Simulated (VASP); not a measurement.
Calculation: PBE GGA with D3 dispersion (Becke-Johnson damping), VASP's PBE PAW potentials (set 64) (plane waves; VASP 6.6.1).

The input files of a VASP run:

### POSCAR
```
Ho
1.0
  1.7627398062  -3.0531549579   0.0000000000
  1.7627398062   3.0531549579   0.0000000000
  0.0000000000   0.0000000000   5.4224106648
Ho
2
Direct
  0.3333330000   0.6666670000   0.2500000000
  0.6666670000   0.3333330000   0.7500000000
```

**INCAR**
```
SYSTEM=Ho
PREC=Accurate; ENCUT=520; LREAL=F
LASPH=T
EDIFF=1E-7; NELM=100; ALGO=Normal
LMAXMIX=6
ISMEAR=1; SIGMA=0.1
GGA=PE; IVDW=12
IBRION=2; NSW=30; ISIF=4
EDIFFG=-0.01
LWAVE=F; LCHARG=F
```

File KPOINTS:
```
Automatic mesh
0
G
12 12 7
0 0 0
```

POTCAR, in this order: Ho_3 (PBE.64 set). Program: vasp_std.

Output of the run:

### OSZICAR
```
       N       E                     dE             d eps       ncg     rms          rms(c)
DAV:   1     0.906939395420E+02    0.90694E+02   -0.83259E+03  2200   0.130E+03
DAV:   2    -0.378823641845E+01   -0.94482E+02   -0.92917E+02  2865   0.562E+02
DAV:   3    -0.874753192327E+01   -0.49593E+01   -0.46876E+01  3261   0.968E+01
DAV:   4    -0.894788032286E+01   -0.20035E+00   -0.18445E+00  3379   0.120E+01
DAV:   5    -0.895274732768E+01   -0.48670E-02   -0.47518E-02  3254   0.212E+00    0.254E+01
DAV:   6    -0.896089885836E+01   -0.81515E-02   -0.22484E-02  3324   0.205E+00    0.151E+01
DAV:   7    -0.897273635221E+01   -0.11837E-01   -0.40208E-02  3194   0.288E+00    0.309E-01
DAV:   8    -0.897251374527E+01    0.22261E-03   -0.23641E-03  2845   0.550E-01    0.696E-02
DAV:   9    -0.897252807133E+01   -0.14326E-04   -0.19374E-04  3339   0.168E-01    0.313E-02
DAV:  10    -0.897252214061E+01    0.59307E-05   -0.24202E-05  3329   0.514E-02    0.392E-02
DAV:  11    -0.897252276797E+01   -0.62737E-06   -0.21066E-06  3149   0.147E-02    0.311E-03
DAV:  12    -0.897252296529E+01   -0.19731E-06   -0.15501E-07  1863   0.517E-03    0.182E-03
DAV:  13    -0.897252293226E+01    0.33024E-07   -0.38177E-08  1713   0.543E-03
   1 F= -.97020337E+01 E0= -.97013917E+01  d E =-.970203E+01
       N       E                     dE             d eps       ncg     rms          rms(c)
DAV:   1    -0.897976183017E+01   -0.72389E-02   -0.26021E-01  2914   0.466E+00    0.340E-01
DAV:   2    -0.897655883367E+01    0.32030E-02   -0.72146E-03  3183   0.104E+00    0.222E-01
DAV:   3    -0.897502946554E+01    0.15294E-02   -0.18905E-03  3478   0.416E-01    0.120E-01
DAV:   4    -0.897503285579E+01   -0.33902E-05   -0.25124E-04  2985   0.131E-01    0.511E-02
DAV:   5    -0.897503343588E+01   -0.58009E-06   -0.13026E-05  3678   0.430E-02    0.616E-03
DAV:   6    -0.897503327602E+01    0.15986E-06   -0.43594E-07  2765   0.603E-03    0.239E-03
DAV:   7    -0.897503323053E+01    0.45483E-07   -0.32683E-08  1633   0.297E-03
   2 F= -.97045099E+01 E0= -.97041406E+01  d E =-.247612E-02
       N       E                     dE             d eps       ncg     rms          rms(c)
DAV:   1    -0.897961820264E+01   -0.45849E-02   -0.20977E-01  2917   0.418E+00    0.304E-01
DAV:   2    -0.897696460290E+01    0.26536E-02   -0.56703E-03  3150   0.910E-01    0.196E-01
DAV:   3    -0.897573618430E+01    0.12284E-02   -0.14798E-03  3467   0.367E-01    0.112E-01
DAV:   4    -0.897573331905E+01    0.28653E-05   -0.20442E-04  3043   0.119E-01    0.464E-02
DAV:   5    -0.897573369642E+01   -0.37738E-06   -0.10191E-05  3602   0.366E-02    0.467E-03
DAV:   6    -0.897573358720E+01    0.10922E-06   -0.37898E-07  2687   0.566E-03    0.163E-03
DAV:   7    -0.897573355446E+01    0.32735E-07   -0.27618E-08  1478   0.272E-03
   3 F= -.97051850E+01 E0= -.97050287E+01  d E =-.315127E-02
```

OUTCAR:
```
------------------------ aborting loop because EDIFF is reached ----------------------------------------
 Edisp (eV)   -0.72945
  FORCE on cell =-STRESS in cart. coord.  units (eV):
  Direction    XX          YY          ZZ          XY          YZ          ZX
  --------------------------------------------------------------------------------------
  Total       0.48346     0.48346     0.47002     0.00000     0.00000     0.00000
  in kB      13.27127    13.27127    12.90222     0.00000     0.00000     0.00000
  external pressure =       13.15 kB  Pullay stress =        0.00 kB
  volume of cell :       58.37
      direct lattice vectors                 reciprocal lattice vectors
     1.750536622 -3.032018424  0.000000000     0.285626701 -0.164906650  0.000000000
     1.750536622  3.032018424 -0.000000000     0.285626701  0.164906650  0.000000000
     0.000000000  0.000000000  5.498274621     0.000000000  0.000000000  0.181875237
 POSITION                                       TOTAL-FORCE (eV/Angst)
 -----------------------------------------------------------------------------------
      1.75054      1.01067      1.37457         0.000000     -0.000000      0.000000
      1.75054     -1.01067      4.12371        -0.000000      0.000000      0.000000
 -----------------------------------------------------------------------------------
    total drift:                                0.000000      0.000085     -0.000011
  FREE ENERGIE OF THE ION-ELECTRON SYSTEM (eV)
  ---------------------------------------------------
  free  energy   TOTEN  =        -9.7051850056 eV

  energy  without entropy=       -9.7047160797  energy(sigma->0) =       -9.70502870

 reached required accuracy - stopping structural energy minimisation
```
(Selected blocks of OUTCAR.)

CONTCAR:
```
Ho
   1.00000000000000
     1.7505366216102065   -3.0320184235559107    0.0000000000000000
     1.7505366216102065    3.0320184235559107   -0.0000000000000000
     0.0000000000000000    0.0000000000000000    5.4982746212965194
  Ho
     2
Direct
     0.3333330000000032    0.6666669999999968    0.2500000000000000
     0.6666669999999968    0.3333330000000032    0.7500000000000000
```

### OUTCAR
```
 val. band max:        3.3004181284   @ k =   0.1667   0.1667   0.0000

 cond. band min:       3.3179513895   @ k =   0.1667   0.0833   0.1429


 Fermi energy:         3.3102856671

 k-point     1 :       0.0000    0.0000    0.0000
  band No.  band energies     occupation
      1     -20.9328      2.00000
      2     -20.2628      2.00000
      3     -20.2628      2.00000
      4     -20.1379      2.00000
      5     -20.1379      2.00000
      6     -20.0908      2.00000
      7      -2.1050      2.00000
      8       0.9903      2.00000
      9       4.6870     -0.00000
     10       5.2617     -0.00000
     11       5.2617     -0.00000
     12       5.6398      0.00000
     13       6.0262      0.00000

 k-point     2 :       0.0833    0.0000    0.0000
  band No.  band energies     occupation
      1     -20.9154      2.00000
      2     -20.2988      2.00000
      3     -20.2750      2.00000
      4     -20.1762      2.00000
      5     -20.1424      2.00000
      6     -20.0990      2.00000
      7      -1.9258      2.00000
      8       1.1647      2.00000
      9       4.4663     -0.00000
     10       4.8254     -0.00000
     11       5.4325      0.00000
     12       5.8021      0.00000
     13       5.9719      0.00000

 k-point     3 :       0.1667    0.0000    0.0000
  band No.  band energies     occupation
      1     -20.8658      2.00000
      2     -20.3973      2.00000
      3     -20.3072      2.00000
      4     -20.2778      2.00000
      5     -20.1558      2.00000
      6     -20.1235      2.00000
      7      -1.4156      2.00000
      8       1.6281      2.00000
      9       3.9210     -0.00000
     10       4.1828     -0.00000
     11       5.3337      0.00000
     12       5.9097      0.00000
     13       5.9552      0.00000

 k-point     4 :       0.2500    0.0000    0.0000
  band No.  band energies     occupation
      1     -20.7908      2.00000
      2     -20.5321      2.00000
      3     -20.4097      2.00000
...
```

The 4f electrons are frozen in the core of the lanthanide potential, so 4f levels and their magnetism are missing. The result is a metal: the printed band maximum and minimum are only the levels on this k-mesh next to the Fermi energy, not the edges of a gap.

The crystal is elemental Ho in the hcp structure. This cell is one point of a volume scan, at 0.97 of the reference volume. Symmetry was kept, so distortions that lower it aren't found.
